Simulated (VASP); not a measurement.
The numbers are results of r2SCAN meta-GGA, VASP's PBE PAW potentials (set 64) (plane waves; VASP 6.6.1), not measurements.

The input files of a VASP run:

POSCAR:
```
NaTaO3
1
    3.9478600000     0.0000000000     0.0000000000
    0.0000000000     3.9478600000     0.0000000000
    0.0000000000     0.0000000000     3.9478600000
Na Ta O
1 1 3
Direct
  0.0000000000   0.0000000000   0.0000000000
  0.5000000000   0.5000000000   0.5000000000
  0.5000000000   0.0000000000   0.5000000000
  0.0000000000   0.5000000000   0.5000000000
  0.5000000000   0.5000000000   0.0000000000
```

**KPOINTS**
```
Automatic mesh
0
Gamma
6 6 6
0 0 0
```

INCAR:
```
ALGO = Normal
EDIFF = 1E-7
ENCUT = 520
ISIF = 2
ISMEAR = -5
LASPH = .TRUE.
LCHARG = .FALSE.
LEFG = .TRUE.
LMAXMIX = 6
LMIXTAU = .TRUE.
LORBIT = 11
LREAL = .FALSE.
LWAVE = .FALSE.
METAGGA = R2SCAN
NEDOS = 601
NELM = 100
PREC = Accurate
SYSTEM = NaTaO3
```

**KPOINTS_OPT**
```
k-points along high-symmetry lines
10
Line-mode
Reciprocal
  0.000000   0.000000   0.000000 ! GAMMA
  0.000000   0.500000   0.000000 ! X

  0.000000   0.500000   0.000000 ! X
  0.500000   0.500000   0.000000 ! M

  0.500000   0.500000   0.000000 ! M
  0.000000   0.000000   0.000000 ! GAMMA

  0.000000   0.000000   0.000000 ! GAMMA
  0.500000   0.500000   0.500000 ! R

  0.500000   0.500000   0.500000 ! R
  0.000000   0.500000   0.000000 ! X

  0.500000   0.500000   0.500000 ! R
  0.500000   0.500000   0.000000 ! M
```

POTCAR, in this order: Na_pv Ta_pv O (PBE.64 set). Program: vasp_std.

Output of the run:

OSZICAR:
```
       N       E                     dE             d eps       ncg     rms          rms(c)
DAV:   1     0.333177609263E+03    0.33318E+03   -0.20518E+04   928   0.186E+03
DAV:   2    -0.669664390933E+02   -0.40014E+03   -0.39005E+03   992   0.507E+02
DAV:   3    -0.101431558343E+03   -0.34465E+02   -0.34305E+02  1084   0.143E+02
DAV:   4    -0.102152145160E+03   -0.72059E+00   -0.71928E+00  1006   0.233E+01
DAV:   5    -0.102169954996E+03   -0.17810E-01   -0.17807E-01  1056   0.349E+00    0.387E+01
DAV:   6    -0.856268232392E+02    0.16543E+02   -0.26258E+01  1072   0.490E+01    0.148E+01
DAV:   7    -0.839288187765E+02    0.16980E+01   -0.18059E+00  1008   0.129E+01    0.756E+00
DAV:   8    -0.880985058158E+02   -0.41697E+01   -0.11459E+00   922   0.109E+01    0.962E-01
DAV:   9    -0.842221095742E+02    0.38764E+01   -0.55004E-01   916   0.726E+00    0.411E-01
DAV:  10    -0.844418267334E+02   -0.21972E+00   -0.89993E-02   928   0.282E+00    0.255E-01
DAV:  11    -0.843776654139E+02    0.64161E-01   -0.12787E-02   952   0.118E+00    0.192E-01
DAV:  12    -0.844593175418E+02   -0.81652E-01   -0.34446E-02   928   0.203E+00    0.450E-02
DAV:  13    -0.844605708072E+02   -0.12533E-02   -0.42376E-03   988   0.618E-01    0.584E-02
DAV:  14    -0.844587129911E+02    0.18578E-02   -0.22902E-04  1042   0.178E-01    0.449E-02
DAV:  15    -0.844608610836E+02   -0.21481E-02   -0.66972E-04   952   0.232E-01    0.186E-02
DAV:  16    -0.844614775802E+02   -0.61650E-03   -0.29926E-04   916   0.193E-01    0.111E-02
DAV:  17    -0.844614144811E+02    0.63099E-04   -0.32179E-05   964   0.631E-02    0.815E-03
DAV:  18    -0.844614939479E+02   -0.79467E-04   -0.23178E-05   940   0.472E-02    0.150E-03
DAV:  19    -0.844615100448E+02   -0.16097E-04   -0.64558E-06  1006   0.247E-02    0.217E-03
DAV:  20    -0.844615101452E+02   -0.10045E-06   -0.28011E-07   922   0.505E-03    0.102E-03
DAV:  21    -0.844615114227E+02   -0.12775E-05   -0.89076E-07   940   0.107E-02    0.249E-04
DAV:  22    -0.844615116373E+02   -0.21462E-06   -0.86324E-08   650   0.342E-03    0.104E-04
DAV:  23    -0.844615116584E+02   -0.21101E-07   -0.48771E-09   554   0.806E-04
   1 F= -.84461512E+02 E0= -.84461512E+02  d E =0.000000E+00
       N       E                     dE             ncg
       N       E                     dE             ncg
       N       E                     dE             ncg
```

File OUTCAR:
```
------------------------ aborting loop because EDIFF is reached ----------------------------------------
  FORCE on cell =-STRESS in cart. coord.  units (eV):
  Direction    XX          YY          ZZ          XY          YZ          ZX
  --------------------------------------------------------------------------------------
  Total        0.0605117      0.0605117      0.0605117      0.0000000     -0.0000000      0.0000000
  in kB        1.5756690      1.5756690      1.5756690      0.0000000     -0.0000000      0.0000000
  external PRESSURE =       1.5756690 kB  Pullay stress =       0.0000000 kB
  volume of cell :       61.53
      direct lattice vectors                 reciprocal lattice vectors
     3.947860000  0.000000000  0.000000000     0.253301789  0.000000000  0.000000000
     0.000000000  3.947860000  0.000000000     0.000000000  0.253301789  0.000000000
     0.000000000  0.000000000  3.947860000     0.000000000  0.000000000  0.253301789
 POSITION                                       TOTAL-FORCE (eV/Angst)
 -----------------------------------------------------------------------------------
      0.00000      0.00000      0.00000         0.000000      0.000000      0.000000
      1.97393      1.97393      1.97393         0.000000      0.000000      0.000000
      1.97393      0.00000      1.97393         0.000000      0.000000      0.000000
      0.00000      1.97393      1.97393         0.000000      0.000000      0.000000
      1.97393      1.97393      0.00000         0.000000      0.000000      0.000000
 -----------------------------------------------------------------------------------
    total drift:                                0.000000      0.000000     -0.000000
  FREE ENERGIE OF THE ION-ELECTRON SYSTEM (eV)
  ---------------------------------------------------
  free  energy   TOTEN  =       -84.4615116584 eV

  energy  without entropy=      -84.4615116584  energy(sigma->0) =      -84.46151166

 total charge

# of ion       s       p       d       tot
------------------------------------------
    1        0.024   5.971   0.000   5.995
    2        0.372   6.381   2.040   8.793
    3        1.568   3.555   0.000   5.123
    4        1.568   3.555   0.000   5.123
    5        1.568   3.555   0.000   5.123
--------------------------------------------------
tot          5.101  23.016   2.040  30.157
```
(Selected blocks of OUTCAR.)

The structure comes from a computed database's NaTaO3 entry (Pm-3m); how it stands against other phases isn't given here. The cell was not relaxed at this level.
